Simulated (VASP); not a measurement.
Computed with PBE GGA, VASP's PBE PAW potentials (set 64) (plane waves; VASP).

A VASP calculation is set up with these files.

### POSCAR
```
AlAs(110) slab
1
    5.7324215054     0.0000000000     0.0000000000
    0.0000000000     4.0534337327    -0.0000000000
   -0.0000000000    -0.0000000000    27.3522319955
Al As
6 6
Direct
  0.0000000000   0.0000000000   0.6852420000
  0.5000000000   0.5000000000   0.6111450000
  0.0000000000   0.0000000000   0.5370480000
  0.5000000000   0.5000000000   0.4629520000
  0.0000000000   0.0000000000   0.3888550000
  0.5000000000   0.5000000000   0.3147580000
  0.2500000000   0.0000000000   0.6111450000
  0.7500000000   0.5000000000   0.6852420000
  0.2500000000   0.0000000000   0.4629520000
  0.7500000000   0.5000000000   0.5370480000
  0.2500000000   0.0000000000   0.3147580000
  0.7500000000   0.5000000000   0.3888550000
```

### INCAR
```
ISIF = 2
DIPOL = 0.5 0.5 0.5
IDIPOL = 3
LREAL = F   ! projection in real space or not
EDIFF = 1E-5   ! SCF stop (eV)
ISMEAR = 0
ALGO = Normal   ! blocked Davidson
SIGMA = 0.05   ! width (eV)
LASPH = T   ! aspherical one-centre terms
EDIFFG = -0.03   ! ionic stop
LDIPOL = T
NSW = 50
ENCUT = 400   ! plane-wave cut-off (eV)
SYSTEM = AlAs(110) slab
GGA = PE   ! PBE
NELM = 100
PREC = Normal
NELMIN = 4
LWAVE = T
LMAXMIX = 4   ! l cut-off of mixed one-centre charges
IBRION = 2
LCHARG = F
```

**KPOINTS**
```
Automatic mesh
0
Gamma
4 5 1
0 0 0
```

POTCAR, in this order: Al As (PBE.64 set). Program: vasp_std.

Output

OUTCAR:
```
 ion  position               nearest neighbor table
   1  0.000  0.000  0.685-   8 2.48   8 2.48   7 2.48
   2  0.500  0.500  0.611-   7 2.48   7 2.48  10 2.48   8 2.48
   3  0.000  0.000  0.537-   9 2.48  10 2.48  10 2.48   7 2.48
   4  0.500  0.500  0.463-  10 2.48   9 2.48   9 2.48  12 2.48
   5  0.000  0.000  0.389-  12 2.48  12 2.48   9 2.48  11 2.48
   6  0.500  0.500  0.315-  11 2.48  11 2.48  12 2.48
   7  0.250  0.000  0.611-   2 2.48   2 2.48   3 2.48   1 2.48
   8  0.750  0.500  0.685-   1 2.48   1 2.48   2 2.48
   9  0.250  0.000  0.463-   3 2.48   4 2.48   4 2.48   5 2.48
  10  0.750  0.500  0.537-   4 2.48   3 2.48   3 2.48   2 2.48
  11  0.250  0.000  0.315-   6 2.48   6 2.48   5 2.48
  12  0.750  0.500  0.389-   5 2.48   5 2.48   6 2.48   4 2.48
  LATTYP: Found a simple orthorhombic cell.
 ALAT       =     4.0534337327
 B/A-ratio  =     1.4142136972
 C/A-ratio  =     6.7479164085
 Subroutine PRICEL returns:
 Original cell was already a primitive cell.
 Subroutine GETGRP returns: Found  4 space group operations
The static configuration has the point symmetry C_1h.
 The point group associated with its full space group is C_2v.
The dynamic configuration has the point symmetry C_1h.
 Subroutine INISYM returns: Found  4 space group operations
 Subroutine IBZKPT returns following result:
 Found      9 irreducible k-points:

 Following reciprocal coordinates:
            Coordinates               Weight
  0.000000  0.000000  0.000000      1.000000
  0.250000  0.000000  0.000000      2.000000
  0.500000  0.000000  0.000000      1.000000
  0.000000  0.200000  0.000000      2.000000
  0.250000  0.200000  0.000000      4.000000
  0.500000  0.200000  0.000000      2.000000
  0.000000  0.400000  0.000000      2.000000
  0.250000  0.400000  0.000000      4.000000
  0.500000  0.400000  0.000000      2.000000
   k-points           NKPTS =      9   k-points in BZ     NKDIM =      9   number of bands    NBANDS=     31
   number of dos      NEDOS =    301   number of ions     NIONS =     12
...
```

**OSZICAR**
```
...
DAV:  11    -0.539707665814E+02   -0.69471E-05   -0.94050E-07   398   0.356E-03
   4 F= -.53970767E+02 E0= -.53970767E+02  d E =-.318298E+00
       N       E                     dE             d eps       ncg     rms          rms(c)
DAV:   1    -0.540819639606E+02   -0.11120E+00   -0.11261E+01   558   0.147E+01    0.111E+00
DAV:   2    -0.541329790259E+02   -0.51015E-01   -0.69604E-01   692   0.321E+00    0.489E-01
DAV:   3    -0.541348494471E+02   -0.18704E-02   -0.35832E-02   678   0.849E-01    0.361E-01
DAV:   4    -0.541353812961E+02   -0.53185E-03   -0.44270E-03   684   0.306E-01    0.153E-01
DAV:   5    -0.541360220732E+02   -0.64078E-03   -0.17472E-03   685   0.178E-01    0.572E-02
DAV:   6    -0.541360310954E+02   -0.90222E-05   -0.25075E-04   756   0.744E-02    0.343E-02
DAV:   7    -0.541360894555E+02   -0.58360E-04   -0.16991E-04   649   0.475E-02    0.145E-02
DAV:   8    -0.541361232246E+02   -0.33769E-04   -0.12094E-05   463   0.149E-02    0.463E-03
DAV:   9    -0.541361409591E+02   -0.17735E-04   -0.45759E-06   440   0.889E-03    0.178E-03
DAV:  10    -0.541361518717E+02   -0.10913E-04   -0.20539E-06   433   0.544E-03    0.124E-03
DAV:  11    -0.541361580983E+02   -0.62266E-05   -0.93473E-07   433   0.365E-03
   5 F= -.54136158E+02 E0= -.54136158E+02  d E =-.483689E+00
       N       E                     dE             d eps       ncg     rms          rms(c)
DAV:   1    -0.541634243379E+02   -0.27272E-01   -0.33218E+00   565   0.778E+00    0.594E-01
DAV:   2    -0.541838705031E+02   -0.20446E-01   -0.24174E-01   684   0.186E+00    0.255E-01
DAV:   3    -0.541830954956E+02    0.77501E-03   -0.55555E-03   688   0.360E-01    0.168E-01
DAV:   4    -0.541828684346E+02    0.22706E-03   -0.21529E-03   684   0.204E-01    0.554E-02
DAV:   5    -0.541829455985E+02   -0.77164E-04   -0.51987E-04   677   0.957E-02    0.307E-02
DAV:   6    -0.541829499915E+02   -0.43930E-05   -0.21871E-05   486   0.228E-02
   6 F= -.54182950E+02 E0= -.54182950E+02  d E =-.467919E-01
       N       E                     dE             d eps       ncg     rms          rms(c)
DAV:   1    -0.541831590053E+02   -0.21341E-03   -0.40149E-02   579   0.854E-01    0.635E-02
DAV:   2    -0.541834239346E+02   -0.26493E-03   -0.30294E-03   684   0.207E-01    0.265E-02
DAV:   3    -0.541834154317E+02    0.85029E-05   -0.68998E-05   690   0.406E-02    0.174E-02
DAV:   4    -0.541834145390E+02    0.89268E-06   -0.28073E-05   520   0.236E-02
   7 F= -.54183415E+02 E0= -.54183415E+02  d E =-.472564E-01
       N       E                     dE             d eps       ncg     rms          rms(c)
DAV:   1    -0.542048075013E+02   -0.21392E-01   -0.60875E-01   558   0.363E+00    0.207E-01
DAV:   2    -0.542071419226E+02   -0.23344E-02   -0.26827E-02   684   0.685E-01    0.109E-01
DAV:   3    -0.542071942032E+02   -0.52281E-04   -0.84041E-04   893   0.146E-01    0.766E-02
DAV:   4    -0.542072450821E+02   -0.50879E-04   -0.18608E-04   684   0.619E-02    0.271E-02
DAV:   5    -0.542072631121E+02   -0.18030E-04   -0.43714E-05   668   0.313E-02    0.110E-02
DAV:   6    -0.542072637123E+02   -0.60027E-06   -0.87878E-06   433   0.139E-02
   8 F= -.54207264E+02 E0= -.54207264E+02  d E =-.238492E-01
       N       E                     dE             d eps       ncg     rms          rms(c)
DAV:   1    -0.542140897441E+02   -0.68266E-02   -0.10602E+00   558   0.479E+00    0.274E-01
DAV:   2    -0.542181773056E+02   -0.40876E-02   -0.47102E-02   684   0.908E-01    0.145E-01
DAV:   3    -0.542182616358E+02   -0.84330E-04   -0.14895E-03   878   0.194E-01    0.102E-01
DAV:   4    -0.542183425993E+02   -0.80963E-04   -0.32825E-04   684   0.825E-02    0.364E-02
DAV:   5    -0.542183730794E+02   -0.30480E-04   -0.77926E-05   684   0.415E-02    0.148E-02
DAV:   6    -0.542183754397E+02   -0.23603E-05   -0.15136E-05   440   0.182E-02
   9 F= -.54218375E+02 E0= -.54218375E+02  d E =-.349609E-01
       N       E                     dE             d eps       ncg     rms          rms(c)
DAV:   1    -0.542270774504E+02   -0.87044E-02   -0.11012E+00   558   0.469E+00    0.323E-01
DAV:   2    -0.542323248340E+02   -0.52474E-02   -0.64121E-02   684   0.103E+00    0.148E-01
DAV:   3    -0.542322893936E+02    0.35440E-04   -0.23132E-03   837   0.233E-01    0.103E-01
DAV:   4    -0.542323260065E+02   -0.36613E-04   -0.33744E-04   677   0.842E-02    0.419E-02
DAV:   5    -0.542323713978E+02   -0.45391E-04   -0.11313E-04   693   0.447E-02    0.145E-02
DAV:   6    -0.542323735245E+02   -0.21267E-05   -0.75439E-06   440   0.131E-02
  10 F= -.54232374E+02 E0= -.54232374E+02  d E =-.139981E-01
       N       E                     dE             d eps       ncg     rms          rms(c)
DAV:   1    -0.542324375422E+02   -0.66144E-04   -0.99204E-03   558   0.445E-01    0.326E-02
DAV:   2    -0.542324910293E+02   -0.53487E-04   -0.59961E-04   684   0.984E-02    0.135E-02
DAV:   3    -0.542324933648E+02   -0.23355E-05   -0.17340E-05   493   0.224E-02    0.887E-03
DAV:   4    -0.542324996105E+02   -0.62458E-05   -0.88071E-06   412   0.146E-02
  11 F= -.54232500E+02 E0= -.54232500E+02  d E =-.141242E-01
       N       E                     dE             d eps       ncg     rms          rms(c)
DAV:   1    -0.542334414400E+02   -0.94808E-03   -0.36307E-01   565   0.255E+00    0.179E-01
DAV:   2    -0.542356477166E+02   -0.22063E-02   -0.26522E-02   684   0.599E-01    0.772E-02
DAV:   3    -0.542355604342E+02    0.87282E-04   -0.59613E-04   717   0.115E-01    0.515E-02
DAV:   4    -0.542355196369E+02    0.40797E-04   -0.20703E-04   684   0.598E-02    0.174E-02
DAV:   5    -0.542355243594E+02   -0.47226E-05   -0.40972E-05   607   0.281E-02
  12 F= -.54235524E+02 E0= -.54235524E+02  d E =-.302475E-02
       N       E                     dE             d eps       ncg     rms          rms(c)
DAV:   1    -0.542355364143E+02   -0.16777E-04   -0.19935E-03   558   0.188E-01    0.113E-02
DAV:   2    -0.542355489024E+02   -0.12488E-04   -0.13741E-04   684   0.439E-02    0.690E-03
DAV:   3    -0.542355492332E+02   -0.33076E-06   -0.28790E-06   300   0.863E-03    0.492E-03
DAV:   4    -0.542355514408E+02   -0.22076E-05   -0.35789E-06   335   0.817E-03
  13 F= -.54235551E+02 E0= -.54235551E+02  d E =-.305183E-02
       N       E                     dE             d eps       ncg     rms          rms(c)
DAV:   1    -0.542363275158E+02   -0.77828E-03   -0.49736E-02   558   0.966E-01    0.671E-02
DAV:   2    -0.542366365956E+02   -0.30908E-03   -0.34470E-03   671   0.225E-01    0.331E-02
DAV:   3    -0.542366236543E+02    0.12941E-04   -0.75208E-05   694   0.484E-02    0.215E-02
DAV:   4    -0.542366219528E+02    0.17015E-05   -0.50951E-05   670   0.296E-02
  14 F= -.54236622E+02 E0= -.54236622E+02  d E =-.107051E-02
       N       E                     dE             d eps       ncg     rms          rms(c)
DAV:   1    -0.542367247491E+02   -0.10109E-03   -0.34646E-02   558   0.806E-01    0.586E-02
DAV:   2    -0.542369379012E+02   -0.21315E-03   -0.23935E-03   671   0.188E-01    0.301E-02
DAV:   3    -0.542369298274E+02    0.80738E-05   -0.56268E-05   693   0.415E-02    0.187E-02
DAV:   4    -0.542369293607E+02    0.46677E-06   -0.33945E-05   569   0.246E-02
  15 F= -.54236929E+02 E0= -.54236929E+02  d E =-.137792E-02
       N       E                     dE             d eps       ncg     rms          rms(c)
DAV:   1    -0.542371740614E+02   -0.24423E-03   -0.49066E-02   558   0.893E-01    0.610E-02
DAV:   2    -0.542374443283E+02   -0.27027E-03   -0.31873E-03   677   0.203E-01    0.280E-02
DAV:   3    -0.542374305724E+02    0.13756E-04   -0.82125E-05   672   0.455E-02    0.178E-02
DAV:   4    -0.542374288001E+02    0.17723E-05   -0.37644E-05   604   0.247E-02
  16 F= -.54237429E+02 E0= -.54237429E+02  d E =-.499439E-03
```

### OUTCAR
```
------------------------ aborting loop because EDIFF is reached ----------------------------------------
  FORCE on cell =-STRESS in cart. coord.  units (eV):
  Direction    XX          YY          ZZ          XY          YZ          ZX
  --------------------------------------------------------------------------------------
  Total       -1.4225763     -2.4649817     -0.4395552      0.0000000      0.0000000      0.0000000
  in kB       -3.5861807     -6.2139866     -1.1080772      0.0000000      0.0000000      0.0000000
  external PRESSURE =      -3.6360815 kB  Pullay stress =       0.0000000 kB
  volume of cell :      635.56
      direct lattice vectors                 reciprocal lattice vectors
     5.732421505  0.000000000  0.000000000     0.174446349  0.000000000  0.000000000
     0.000000000  4.053433733  0.000000000     0.000000000  0.246704416  0.000000000
     0.000000000  0.000000000 27.352231995     0.000000000  0.000000000  0.036560088
 POSITION                                       TOTAL-FORCE (eV/Angst)
 -----------------------------------------------------------------------------------
      5.38933      0.00000     18.25017        -0.000511      0.000000     -0.010544
      2.98851      2.02672     16.83115        -0.013625      0.000000     -0.013111
      0.09798      0.00000     14.64896         0.000468      0.000000      0.010505
      2.96419      2.02672     12.70327         0.000468      0.000000     -0.010505
      0.12229      0.00000     10.52108        -0.013625      0.000000      0.013111
      2.52312      2.02672      9.10206        -0.000511      0.000000      0.010544
      1.54628      0.00000     16.69295         0.009765      0.000000      0.000525
      4.22693      2.02672     18.98770         0.008513      0.000000     -0.020576
      1.51514      0.00000     12.61450        -0.004609      0.000000      0.001970
      4.38135      2.02672     14.73773        -0.004609      0.000000     -0.001970
      1.36072      0.00000      8.36454         0.008513      0.000000      0.020576
      4.41249      2.02672     10.65928         0.009765      0.000000     -0.000525
 -----------------------------------------------------------------------------------
    total drift:                                0.000310      0.000000     -0.000004
  FREE ENERGIE OF THE ION-ELECTRON SYSTEM (eV)
  ---------------------------------------------------
  free  energy   TOTEN  =       -54.2374288001 eV

  energy  without entropy=      -54.2374288001  energy(sigma->0) =      -54.23742880

 reached required accuracy - stopping structural energy minimisation
```
(Selected blocks of OUTCAR.)

CONTCAR:
```
AlAs(110) slab
   1.00000000000000
     5.7324215053999996    0.0000000000000000    0.0000000000000000
     0.0000000000000000    4.0534337327000003    0.0000000000000000
     0.0000000000000000    0.0000000000000000   27.3522319954999986
  Al              As
     6     6
Direct
     0.9401493819607887    0.0000000000000000    0.6672278882271381
     0.5213338684969692    0.5000000000000000    0.6153482376841892
     0.0170918564298177    0.0000000000000000    0.5355671589673072
     0.5170918564298178    0.5000000000000000    0.4644328410326927
     0.0213338684969691    0.0000000000000000    0.3846517623158107
     0.4401493819607888    0.5000000000000000    0.3327721117728622
     0.2697421593770192    0.0000000000000000    0.6102956739055184
     0.7373722817305992    0.5000000000000000    0.6941918621854359
     0.2643104520048061    0.0000000000000000    0.4611871812929034
     0.7643104520048062    0.5000000000000000    0.5388128187070965
     0.2373722817305989    0.0000000000000000    0.3058081378145641
     0.7697421593770191    0.5000000000000000    0.3897043260944815
```

The cell is a thin slab with vacuum, built from AlAs (zinc blende): (110) face.
